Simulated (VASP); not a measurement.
# Si37PO30 (an interface model) in VASP: single point with PBE

Aim: the single point of Si37PO30 (an interface model) with PBE.

Everything below comes from runs of VASP 6.6.1. Logs are shortened: lines on timing, memory, paths and dates and some standing lists are left out, and cuts for length are marked.

## Step 1: Starting point

The cell holds a interface, 68 atoms: a = 7.680 Å, b = 7.680 Å, c = 19.869 Å, α = 101.81°, β = 89.90°, γ = 90.00°.

The cell was built by a generator and needn't be a form met in nature.

## Step 2: Single point, PBE

INCAR

```
SYSTEM = Si37PO30
  PREC = Accurate
  ENCUT = 400
  EDIFF = 1E-6
  ISMEAR = 0
  SIGMA = 0.02
  LREAL = .FALSE.
  LASPH = .TRUE.
  NELM = 80
  ALGO = Normal
  ISIF = 2
  LWAVE = .FALSE.
  LCHARG = .FALSE.
  GGA = PE
  NBANDS = 206
  NELECT = 332
```

KPOINTS

```
regular mesh
0
G
  2 2 1
  0 0 0
```

POSCAR

```
Si37PO30
1.0
    7.6799969400      0.0000352300      0.0068515500
    0.0000352300      7.6795939000     -0.0789777700
    0.0173134200     -3.8655216700     19.4891854700
P Si O
1 37 30
Direct
    0.5029286600      0.6523039100      0.7915390500
    0.3279103400      0.2377303700      0.0250998800
    0.1709329600      0.7659116300      0.0197232600
    0.7291293000      0.2427706800      0.0057920900
    0.7856863000      0.7178535700      0.0081065800
    0.2509378100      0.5132896600      0.9386390900
    0.2465874400      0.0236059800      0.9273508900
    0.7487396100      0.4489364500      0.9321915400
    0.7650480600      0.9534853100      0.9405056400
    0.4984759300      0.4477038600      0.8653605300
    0.5071008600      0.9281282700      0.8694787800
    0.0017974500      0.4352757100      0.8652516800
    0.9954331200      0.9628122600      0.8583371900
    0.4924134600      0.1528522900      0.8010983400
    0.0050920500      0.6621046600      0.7992778300
    0.9892001300      0.1624827800      0.7852228900
    0.7604855800      0.6277524900      0.7251655300
    0.7288522800      0.1167650800      0.7226381300
    0.2454119600      0.6086149200      0.7247152700
    0.2545963700      0.1212912900      0.7240824600
    0.7465224200      0.8297287800      0.6480352900
    0.7462061500      0.3389420000      0.6591803800
    0.2479007600      0.8311261300      0.6604795200
    0.2520428100      0.3252213800      0.6474985800
    0.0125601000      0.8399046100      0.5864904600
    0.9850316200      0.2504935000      0.5864928300
    0.4824693800      0.7509492700      0.5856434300
    0.5138718300      0.3425979000      0.5840237600
    0.0188501800      0.2915567000      0.1225097000
    0.4868627000      0.7996969600      0.1216325200
    0.2476097000      0.5956491500      0.2108289500
    0.7481342100      0.0934448800      0.2077964900
    0.4991337900      0.3903045700      0.2971805800
    0.9979728400      0.8937148400      0.2975111900
    0.7485980600      0.6881079700      0.3853394100
    0.2482435300      0.1892618800      0.3854156600
    0.9993615200      0.4858237500      0.4733142700
    0.4979832900      0.9866406900      0.4729106700
    0.2759761700      0.4331614000      0.0109652900
    0.1282349700      0.9232121200      0.9795560200
    0.0843556000      0.4819673500      0.1692678500
    0.9085816600      0.1639267400      0.1646199200
    0.5880144000      0.9754037200      0.1654290200
    0.4103321900      0.6630906200      0.1680304300
    0.3426235500      0.4646694600      0.2548980900
    0.1541342100      0.7752197800      0.2543496700
    0.8448575400      0.9651497500      0.2526513100
    0.6510236800      0.2706393900      0.2515511100
    0.5965621600      0.5670839100      0.3411227100
    0.4046592900      0.2589216400      0.3416247800
    0.0925126200      0.0722371700      0.3417713100
    0.9021812800      0.7627191300      0.3417125900
    0.8412058900      0.5500745800      0.4283865600
    0.6543419100      0.8714785900      0.4279141600
    0.3385347800      0.0497878000      0.4283642400
    0.1577529800      0.3748262100      0.4280076600
    0.2035168300      0.2035857500      0.0891076300
    0.8830767900      0.3204993900      0.0622113200
    0.6317370500      0.7082239900      0.0653264900
    0.3147122200      0.8438503600      0.0793489100
    0.5365273900      0.2407143200      0.0457807200
    0.9760977400      0.7283683500      0.0498773600
    0.0631764200      0.6732325100      0.5221250300
    0.9357747800      0.3495961000      0.5221137900
    0.9998354000      0.0302031300      0.5580078900
    0.5657627600      0.1748044100      0.5201849300
    0.4320439400      0.8547804400      0.5229086700
    0.4955657800      0.5314481400      0.5549410500
```

Potentials or basis: VASP PAW PBE potentials, release 64 (P, Si, O).

Command:

```
cat potpaw_PBE.64/P/POTCAR potpaw_PBE.64/Si/POTCAR potpaw_PBE.64/O/POTCAR > POTCAR
mpirun -np 1 vasp_std > vasp.out
```

OUTCAR:

```text
SYSTEM = Si37PO30
   PREC = Accurate
   ENCUT = 400
   EDIFF = 1E-6
   ISMEAR = 0
   LREAL = .FALSE.
   LASPH = .TRUE.
   NELM = 80
   ISIF = 2
   GGA = PE
   NELECT = 332

 ion  position               nearest neighbor table
   1  0.503  0.652  0.792-  11 2.35  10 2.36  17 2.36  19 2.37
   2  0.328  0.238  0.025-  39 1.63  57 1.65  61 1.65   7 2.36  29 3.03   6 3.04   4 3.11
   3  0.171  0.766  0.020-  40 1.61  60 1.64  62 1.66   6 2.34   5 2.99   7 3.02  30 3.14
   4  0.729  0.243  0.006-  58 1.66  61 1.68   9 2.35   8 2.37   2 3.11
   5  0.786  0.718  0.008-  59 1.65  62 1.68   8 2.31   9 2.47   3 2.99
   6  0.251  0.513  0.939-  39 1.69   3 2.34  10 2.38  12 2.41   2 3.04
   7  0.247  0.024  0.927-  40 1.68  11 2.35   2 2.36  13 2.36   3 3.02
   8  0.749  0.449  0.932-   5 2.31  10 2.34  12 2.34   4 2.37
   9  0.765  0.953  0.941-   4 2.35  13 2.42  11 2.42   5 2.47
  10  0.498  0.448  0.865-   8 2.34   1 2.36  14 2.36   6 2.38
  11  0.507  0.928  0.869-   7 2.35   1 2.35  14 2.41   9 2.42
  12  0.002  0.435  0.865-   8 2.34  16 2.36  15 2.38   6 2.41
  13  0.995  0.963  0.858-  16 2.32   7 2.36  15 2.37   9 2.42
[... 11 lines left out ...]
  25  0.013  0.840  0.586-  63 1.66  65 1.67  23 2.34  21 2.39
  26  0.985  0.250  0.586-  64 1.66  65 1.67  22 2.35  24 2.39
  27  0.482  0.751  0.586-  67 1.66  68 1.67  23 2.33  21 2.39  28 3.14
  28  0.514  0.343  0.584-  66 1.66  68 1.67  22 2.33  24 2.39  27 3.14  38 3.15
  29  0.019  0.292  0.123-  58 1.64  41 1.64  42 1.65  57 1.65   2 3.03
  30  0.487  0.800  0.122-  59 1.63  60 1.64  44 1.64  43 1.64   3 3.14
  31  0.248  0.596  0.211-  45 1.64  46 1.64  41 1.65  44 1.65
  32  0.748  0.093  0.208-  48 1.64  47 1.64  42 1.65  43 1.65
  33  0.499  0.390  0.297-  45 1.64  49 1.64  48 1.64  50 1.64
  34  0.998  0.894  0.298-  46 1.64  47 1.64  52 1.64  51 1.64
  35  0.749  0.688  0.385-  49 1.63  52 1.63  54 1.65  53 1.65
  36  0.248  0.189  0.385-  50 1.63  51 1.64  55 1.65  56 1.65
  37  0.999  0.486  0.473-  63 1.64  64 1.64  56 1.64  53 1.64
  38  0.498  0.987  0.473-  67 1.64  66 1.64  54 1.64  55 1.64  28 3.15
  39  0.276  0.433  0.011-   2 1.63   6 1.69
  40  0.128  0.923  0.980-   3 1.61   7 1.68
  41  0.084  0.482  0.169-  29 1.64  31 1.65
  42  0.909  0.164  0.165-  29 1.65  32 1.65
  43  0.588  0.975  0.165-  30 1.64  32 1.65
  44  0.410  0.663  0.168-  30 1.64  31 1.65
[... 22 lines left out ...]
  67  0.432  0.855  0.523-  38 1.64  27 1.66
  68  0.496  0.531  0.555-  28 1.67  27 1.67

  LATTYP: Found a triclinic cell.
 ALAT       =    10.8611601543
 B/A-ratio  =     0.7071067812
 C/A-ratio  =     2.5016667510
 COS(alpha) =     0.0012764544
 COS(beta)  =     0.4946948501
 COS(gamma) =     0.7071067811

  Lattice vectors:

 A1 = (  -7.6800321700,  -7.6796291300,   0.0721262200)
 A2 = (  -7.6799969400,  -0.0000352300,  -0.0068515500)
 A3 = (  -0.0174191100, -19.1732600300, -19.2522521600)

Analysis of symmetry for initial positions (statically):
=====================================================================
 Subroutine PRICEL returns:
 Original cell was already a primitive cell.

 Routine SETGRP: Setting up the symmetry group for a
 triclinic supercell.

 Subroutine GETGRP returns: Found  1 space group operations
 (whereof  1 operations were pure point group operations)
 out of a pool of  2 trial point group operations.

The static configuration has the point symmetry C_1 .

Analysis of symmetry for dynamics (positions and initial velocities):
=====================================================================
 Subroutine PRICEL returns:
 Original cell was already a primitive cell.

 Routine SETGRP: Setting up the symmetry group for a
 triclinic supercell.

 Subroutine GETGRP returns: Found  1 space group operations
 (whereof  1 operations were pure point group operations)
 out of a pool of  2 trial point group operations.

The dynamic configuration has the point symmetry C_1 .

 Subroutine INISYM returns: Found  1 space group operations
 (whereof  1 operations are pure point group operations),
 and found     1 'primitive' translations

----------------------------------------------------------------------------------------

[... 160 lines left out ...]

 Generating k-lattice:

  Cartesian coordinates                     Fractional coordinates (reciprocal lattice)
     0.065104244 -0.000000895 -0.000058014     0.500000000  0.000000000  0.000000000
    -0.000011843  0.065240686  0.012939971     0.000000000  0.500000000  0.000000000
    -0.000045872  0.000528762  0.051415424     0.000000000 -0.000000000  1.000000000

  Length of vectors
     0.065104270  0.066511578  0.051418163

  Shift w.r.t. Gamma in fractional coordinates (k-lattice)
     0.000000000  0.000000000  0.000000000

 Subroutine IBZKPT returns following result:
 ===========================================

 Found      4 irreducible k-points:

 Following reciprocal coordinates:
            Coordinates               Weight
  0.000000  0.000000  0.000000      1.000000
  0.500000  0.000000 -0.000000      1.000000
 -0.000000  0.500000  0.000000      1.000000
  0.500000  0.500000  0.000000      1.000000
   k-points           NKPTS =      4   k-points in BZ     NKDIM =      4   number of bands    NBANDS=    206
   number of dos      NEDOS =    301   number of ions     NIONS =     68
   total plane-waves  NPLWV = 350000
   dimension x,y,z NGX =    50 NGY =   50 NGZ =  140
   dimension x,y,z NGXF=   100 NGYF=  100 NGZF=  280
   ions per type =               1  37  30
   NGX,Y,Z   is equivalent  to a cutoff of  10.82, 10.82, 11.71 a.u.
   NGXF,Y,Z  is equivalent  to a cutoff of  21.65, 21.65, 23.43 a.u.
 SYSTEM =  Si37PO30
   PREC   = accura    normal or accurate (medium, high low for compatibility)
   ISTART =      0    job   : 0-new  1-cont  2-samecut
   ICHARG =      2    charge: 1-file 2-atom 10-const
   ISPIN  =      1    spin polarized calculation?
   LNONCOLLINEAR =      F non collinear calculations
   LSORBIT =      F    spin-orbit coupling
   LASPH  =      T    aspherical Exc in radial PAW
   ENCUT  =  400.0 eV  29.40 Ry    5.42 a.u.  12.52 12.52 32.40*2*pi/ulx,y,z
   NELM   =     80;   NELMIN=  2; NELMDL= -5     # of ELM steps
   EDIFF  = 0.1E-05   stopping-criterion for ELM
   LREAL  =      F    real-space projection
[... 7 lines left out ...]
   TEBEG  =    0.0;   TEEND  =   0.0 temperature during run
   PSTRESS=    0.0 pullay stress
   NELECT =     332.0000    total number of electrons
   NUPDOWN=      -1.0000    fix difference up-down
   EMIN   =  10.00;   EMAX   =-10.00  energy-range for DOS
   EFERMI =   0.00;   METHOD = LEGACY
   ISMEAR =     0;   SIGMA  =   0.02  broadening in eV -4-tet -1-fermi 0-gaus
   EFERMI_NEDOS =   21; number of points for ismear=-14 and -15
   IALGO  =     38    algorithm
   IMIX   =      4    mixing-type and parameters
     AMIX     =   0.40;   BMIX     =  1.00
     AMIX_MAG =   1.60;   BMIX_MAG =  1.00
  volume/ion in A,a.u.               =      16.87       113.84
  Fermi-wavevector in a.u.,A,eV,Ry     =   1.082893  2.046371 15.954972  1.172657
  Thomas-Fermi vector in A             =   2.218946
   LORBIT       =      0    0 simple, 1 ext, 2 COOP (PROOUT), +10 PAW based schemes
   GGA     = PE    functional components
   LHFCALC =     F    Hartree Fock is set to
   AEXX    =    0.0000 exact exchange contribution
   IVDW    =     0    specifies the selected vdW correction
   LEPSILON=     F    determine dielectric tensor
   LRPA    =     F    only Hartree local field effects (RPA)
 non-spin polarized calculation
 Gauss-broadening in eV      SIGMA  =   0.02
  energy-cutoff  :      400.00
  volume of cell :     1147.11
 maximum number of plane-waves:     20859
   NGX = 25   NGY = 25   NGZ = 65

 number of electron     331.9999979 magnetization

 Free energy of the ion-electron system (eV)
  ---------------------------------------------------
  ext. energy  EPLUGINS =         0.00000000
  ---------------------------------------------------
  free energy    TOTEN  =      -475.28406030 eV

  energy without entropy =     -475.28406030  energy(sigma->0) =     -475.28406030

 E-fermi :   3.4072     XC(G=0):  -8.6528

 val. band max:        3.2677381127   @ k =   0.0000   0.0000   0.0000
 cond. band min:       3.9569889007   @ k =   0.0000   0.0000   0.0000
 fundamental gap:      0.6892507881
 Fermi energy:         3.4071975809

 k-point     1 :       0.0000    0.0000    0.0000
  band No.  band energies     occupation
      1     -17.6252      2.00000
      2     -17.5088      2.00000
      3     -17.3588      2.00000
      4     -17.3018      2.00000
      5     -17.1776      2.00000
      6     -16.9533      2.00000
[... 713 lines left out ...]
    177       6.2938      0.00000
    178       6.4376      0.00000
 [bands above 178 left out]

------------------------ aborting loop because EDIFF is reached ----------------------------------------

  FORCE on cell =-STRESS in cart. coord.  units (eV):
  Direction    XX          YY          ZZ          XY          YZ          ZX
  --------------------------------------------------------------------------------------
  -------------------------------------------------------------------------------------
  Total      -46.4713750    -38.5700536    -30.2634773     -0.1774799     -0.1558026     -0.0489030
  in kB      -64.9068039    -53.8709885    -42.2691515     -0.2478870     -0.2176103     -0.0683031
  external PRESSURE =     -53.6823147 kB  Pullay stress =       0.0000000 kB

 VOLUME and BASIS-vectors are now :
 -----------------------------------------------------------------------------
  energy-cutoff  :      400.00
  volume of cell :     1147.11
      direct lattice vectors                 reciprocal lattice vectors
     7.679996940  0.000035230  0.006851550     0.130208489 -0.000001791 -0.000116027
     0.000035230  7.679593900 -0.078977770    -0.000023687  0.130481371  0.025879941
     0.017313420 -3.865521670 19.489185470    -0.000045872  0.000528762  0.051415424

 POSITION                                       TOTAL-FORCE (eV/Angst)
 -----------------------------------------------------------------------------------
      3.87622      1.94974     15.37838         0.022478     -0.003851      0.154099
      2.51879      1.72866      0.47265         0.086538     -0.113798      0.723538
      1.31313      5.80566      0.32507         0.148870      0.014027      0.623487
      5.59982      1.84202      0.09871        -0.074682      0.081532      0.530148
      6.03423      5.48152      0.10668        -0.138857     -0.086454      0.518665
      1.94347      0.31354     18.25449        -0.264170      0.148087      0.187018
[... 60 lines left out ...]
      3.32718      4.54307     10.12652         0.000210     -0.257104      0.535088
      3.81557      1.93619     10.77677         0.001500      0.006834      0.251350
 -----------------------------------------------------------------------------------
    total drift:                               -0.003153      0.002522     -0.002151

  FREE ENERGIE OF THE ION-ELECTRON SYSTEM (eV)
  ---------------------------------------------------
  free  energy   TOTEN  =      -475.2840603035 eV

  energy  without entropy=     -475.2840603035  energy(sigma->0) =     -475.28406030
```

Run time: 24 min. Hardware: 1 thread of AMD EPYC 9R45 (Zen 5), shared host; peak memory 0.94 GiB.

What came out:

| Property | Result |
| --- | --- |
| Free energy | -475.2841 eV |
| Largest force | 0.866 eV/Å |
| Band gap on the k mesh | 0.69 eV, direct |

Forces in eV/Å, atoms in the order of the input:
```
P    0.022 -0.004  0.154
Si   0.087 -0.114  0.724
Si   0.149  0.014  0.623
Si  -0.075  0.082  0.530
Si  -0.139 -0.086  0.519
Si  -0.264  0.148  0.187
Si  -0.313 -0.223 -0.055
Si   0.134  0.184 -0.063
Si   0.150 -0.194 -0.100
Si   0.115  0.070  0.013
Si   0.054 -0.138  0.101
Si   0.007 -0.099 -0.047
Si   0.010  0.039 -0.019
Si  -0.038  0.072 -0.400
Si   0.038  0.023  0.430
Si   0.002  0.003  0.005
Si  -0.046 -0.075 -0.104
Si   0.075 -0.007  0.037
Si   0.005  0.029 -0.115
Si  -0.056  0.005  0.039
Si  -0.218  0.130  0.054
Si  -0.206 -0.103  0.024
Si   0.217  0.101  0.047
Si   0.225 -0.124  0.059
Si   0.110 -0.259 -0.482
Si  -0.107  0.248 -0.472
Si  -0.081  0.034 -0.502
Si   0.075 -0.050 -0.502
Si  -0.046 -0.018  0.845
Si   0.025  0.016  0.775
Si   0.025  0.030  0.409
Si  -0.020 -0.003  0.406
Si   0.007  0.002 -0.006
Si  -0.001  0.005 -0.008
Si  -0.012 -0.001 -0.418
Si   0.009 -0.013 -0.420
Si  -0.005 -0.001 -0.866
Si  -0.001 -0.011 -0.800
O    0.048  0.110 -0.462
O    0.055  0.270 -0.300
O   -0.089 -0.160 -0.310
O    0.134  0.151 -0.321
O   -0.105 -0.128 -0.289
O    0.082  0.114 -0.284
O   -0.037  0.046 -0.100
O    0.030 -0.055 -0.097
O   -0.027  0.053 -0.099
O    0.034 -0.052 -0.099
O    0.058  0.036  0.105
O   -0.057 -0.034  0.104
O    0.053  0.039  0.106
O   -0.054 -0.037  0.107
O    0.155 -0.111  0.320
O   -0.138  0.105  0.304
O    0.135 -0.098  0.303
O   -0.155  0.113  0.318
O    0.261 -0.011 -0.529
O   -0.363 -0.022 -0.666
O    0.277 -0.017 -0.511
O   -0.241 -0.020 -0.450
O    0.070 -0.008 -0.275
O   -0.042 -0.017 -0.284
O   -0.016  0.334  0.575
O    0.012 -0.324  0.579
O    0.005 -0.001  0.336
O    0.004  0.266  0.531
O    0.000 -0.257  0.535
O    0.002  0.007  0.251
```

Caveat: the cell is charged against a uniform background, so pressure and absolute levels hang on convention; the cutoff is under 1.25 times the usual one of these potentials, so pressure, stress and relaxed cells hold a basis-set (Pulay) error.
